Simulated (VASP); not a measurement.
A convergence study with VASP on Li2S (antifluorite): one setting is varied, all else stays as given below, so the limit is that of these other settings. The cell's lengths are 1 % over those of the tabulated start and one atom is moved, so it is off equilibrium.

```yaml
crystal:
  lattice:
    - [0.00000, 2.88860, 2.88860]
    - [2.88860, 0.00000, 2.88860]
    - [2.88860, 2.88860, 0.00000]
  atoms:
    - { symbol: Li, position: [0.25000, 0.25000, 0.25000] }
    - { symbol: Li, position: [0.75000, 0.75000, 0.75000] }
    - { symbol: S, position: [0.98951, 0.01049, 0.01049] }
```

All values below come from PBE GGA, VASP's PBE PAW potentials (set 64) (plane waves; VASP). The tightest run used: 1000 eV cut-off, 8×8×8 Γ-centred mesh, Gaussian smearing of 0.050 eV, potentials Li_sv S.

The reference is ENCUT = 1000, which took about 60 core-seconds. Costs are core time on shared hosts, one run each; read them as rough ratios.

Of the settings ENCUT = 250; ENCUT = 300; ENCUT = 350; ENCUT = 400; ENCUT = 450; ENCUT = 500; ENCUT = 550; ENCUT = 600; ENCUT = 650; ENCUT = 700; ENCUT = 750; ENCUT = 800; ENCUT = 850; ENCUT = 1000, which is the lowest that keeps the difference from the reference in the stress, largest component (GPa) within 0.2 from there on, and what does it cost?

ENCUT = 500; its cost over the reference is about 1/3.
```csv
setting,"difference in the stress, largest component (GPa)",cost over the reference
ENCUT = 250,4.79,about 1/9
ENCUT = 300,4.80,about 1/9
ENCUT = 350,3.94,about 1/4
ENCUT = 400,2.01,about 1/4
ENCUT = 450,0.66,about 1/4
ENCUT = 500,0.10,about 1/3
ENCUT = 550,0.01,about 1/3
ENCUT = 600,0.06,about 1/2
ENCUT = 650,0.10,within a factor of 2
ENCUT = 700,0.10,within a factor of 2
ENCUT = 750,0.07,within a factor of 2
ENCUT = 800,0.03,within a factor of 2
ENCUT = 850,0.01,within a factor of 2
ENCUT = 1000,0.00,reference
```

Left out are rungs that failed or repeat a setting and relaxations that didn't move; long series are thinned to 24 rows.

The compound is Li2S in the antifluorite structure. The cell was not relaxed at this level, it is distorted from the ideal structure.
